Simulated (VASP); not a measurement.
Calculation: PBE GGA, VASP's PBE PAW potentials (set 64) (plane waves; VASP).

VASP ran on this input.

KPOINTS:
```
Automatic
0
gamma
  9 9 9
0 0 0
```

### INCAR
```
ALGO = Normal
EDIFF = 1E-6
ENCUT = 300
GGA = PE
ISIF = 2
ISMEAR = 1
LASPH = .TRUE.
LCHARG = .FALSE.
LMAXMIX = 4
LREAL = .FALSE.
LWAVE = .FALSE.
NELM = 100
PREC = Accurate
SIGMA = 0.5
SYSTEM = TiSi2
```

POSCAR:
```
TiSi2
1
    1.7868160000    -6.8424190000     0.0000000000
    1.7868160000     6.8424190000     0.0000000000
    0.0000000000     0.0000000000     3.6090220000
Ti Si
2 4
Direct
  0.8968800000   0.1031200000   0.7500000000
  0.1031200000   0.8968800000   0.2500000000
  0.5582500000   0.4417500000   0.7500000000
  0.4417500000   0.5582500000   0.2500000000
  0.2496900000   0.7503100000   0.7500000000
  0.7503100000   0.2496900000   0.2500000000
```

POTCAR, in this order: Ti_sv Si (PBE.64 set). Program: vasp_std.

Output

OSZICAR:
```
       N       E                     dE             d eps       ncg     rms          rms(c)
DAV:   1     0.295167326585E+03    0.29517E+03   -0.14533E+04  6128   0.122E+03
DAV:   2    -0.458723961486E+01   -0.29975E+03   -0.29701E+03  6224   0.395E+02
DAV:   3    -0.422069706445E+02   -0.37620E+02   -0.37257E+02 10808   0.116E+02
DAV:   4    -0.446777612343E+02   -0.24708E+01   -0.24619E+01  8056   0.275E+01
DAV:   5    -0.448265411393E+02   -0.14878E+00   -0.14874E+00  9584   0.608E+00    0.181E+01
DAV:   6    -0.417633775441E+02    0.30632E+01   -0.56387E+01  8584   0.506E+01    0.815E+00
DAV:   7    -0.407934676144E+02    0.96991E+00   -0.15660E+01  8256   0.260E+01    0.522E+00
DAV:   8    -0.406918423087E+02    0.10163E+00   -0.12685E+00  8288   0.792E+00    0.947E-01
DAV:   9    -0.406853857411E+02    0.64566E-02   -0.81341E-02  8512   0.213E+00    0.542E-01
DAV:  10    -0.406857683573E+02   -0.38262E-03   -0.95681E-03  8552   0.717E-01    0.161E-01
DAV:  11    -0.406856156763E+02    0.15268E-03   -0.23404E-03  8552   0.318E-01    0.266E-02
DAV:  12    -0.406856065275E+02    0.91487E-05   -0.19349E-04  8592   0.956E-02    0.129E-02
DAV:  13    -0.406856033455E+02    0.31821E-05   -0.15292E-05  8384   0.345E-02    0.195E-03
DAV:  14    -0.406856028855E+02    0.46002E-06    0.21236E-06  5800   0.594E-03
   1 F= -.40685603E+02 E0= -.40698201E+02  d E =0.377951E-01
```

File OUTCAR:
```
------------------------ aborting loop because EDIFF is reached ----------------------------------------
  FORCE on cell =-STRESS in cart. coord.  units (eV):
  Direction    XX          YY          ZZ          XY          YZ          ZX
  --------------------------------------------------------------------------------------
  Total       -1.9796861     -1.6736234     -2.0913956      0.0000000     -0.0000000      0.0000000
  in kB      -35.9416400    -30.3850032    -37.9697505      0.0000000     -0.0000000      0.0000000
  external PRESSURE =     -34.7654646 kB  Pullay stress =       0.0000000 kB
  volume of cell :       88.25
      direct lattice vectors                 reciprocal lattice vectors
     1.786816000 -6.842419000  0.000000000     0.279827358 -0.073073572  0.000000000
     1.786816000  6.842419000  0.000000000     0.279827358  0.073073572  0.000000000
     0.000000000  0.000000000  3.609022000     0.000000000  0.000000000  0.277083376
 POSITION                                       TOTAL-FORCE (eV/Angst)
 -----------------------------------------------------------------------------------
      1.78682     -5.43124      2.70677         0.000000      0.095920     -0.000000
      1.78682      5.43124      0.90226         0.000000     -0.095920      0.000000
      1.78682     -0.79714      2.70677         0.000000     -0.056276      0.000000
      1.78682      0.79714      0.90226         0.000000      0.056276      0.000000
      1.78682      3.42545      2.70677         0.000000     -0.002338      0.000000
      1.78682     -3.42545      0.90226         0.000000      0.002338      0.000000
 -----------------------------------------------------------------------------------
    total drift:                                0.000000     -0.000000     -0.000000
  FREE ENERGIE OF THE ION-ELECTRON SYSTEM (eV)
  ---------------------------------------------------
  free  energy   TOTEN  =       -40.6856028855 eV

  energy  without entropy=      -40.7233979796  energy(sigma->0) =      -40.69820125
```
(Selected blocks of OUTCAR.)

**OUTCAR**
```
 val. band max:       10.1098996265   @ k =   0.3333   0.1111   0.0000

 cond. band min:      10.1154535143   @ k =   0.4444   0.3333   0.0000


 Fermi energy:        10.1101017930

 k-point     1 :       0.0000    0.0000    0.0000
  band No.  band energies     occupation
      1     -46.7937      2.00000
      2     -46.7861      2.00000
      3     -23.1500      2.00000
      4     -23.1194      2.00000
      5     -23.1087      2.00000
      6     -23.1051      2.00000
      7     -23.0822      2.00000
      8     -23.0742      2.00000
      9      -2.7249      2.00000
     10      -0.6202      2.00000
     11       1.7411      2.00000
     12       6.7609      2.00000
     13       7.0959      2.00000
     14       7.2627      2.00000
     15       7.5412      2.00000
     16       7.6535      2.00000
     17       8.0302      2.00000
     18       8.0491      2.00000
     19       8.0511      2.00000
     20      10.5522     -0.01711
     21      10.6552     -0.06426
     22      10.8851     -0.05075
     23      10.9635     -0.03650
     24      11.4155     -0.00139

 k-point     2 :       0.1111    0.0000    0.0000
  band No.  band energies     occupation
      1     -46.7933      2.00000
      2     -46.7857      2.00000
      3     -23.1485      2.00000
      4     -23.1270      2.00000
      5     -23.1157      2.00000
      6     -23.1044      2.00000
      7     -23.0816      2.00000
      8     -23.0738      2.00000
      9      -2.5766      2.00000
     10      -0.5717      2.00000
     11       1.9264      2.00000
     12       5.7502      2.00000
     13       6.9953      2.00000
     14       7.1900      2.00000
     15       7.3823      2.00000
     16       7.4764      2.00000
     17       7.7572      2.00000
     18       8.4935      2.00005
     19       8.5276      2.00007
     20      10.4118      0.15693
     21      10.6555     -0.06432
     22      10.8177     -0.06241
     23      10.9887     -0.03226
     24      11.2575     -0.00551
...
```

At this cut-off the stress carries a Pulay error, which pulls relaxed volumes low.

The structure comes from a computed database's TiSi2 entry, with its cell rescaled, so the pressure also reflects the chosen volume; how it stands against other phases isn't given here. The cell was not relaxed at this level. The run is one of a series of settings (SIGMA = 0.5 against the base run), some of them coarse on purpose. VASP warned that the highest band is occupied, so more bands are needed.
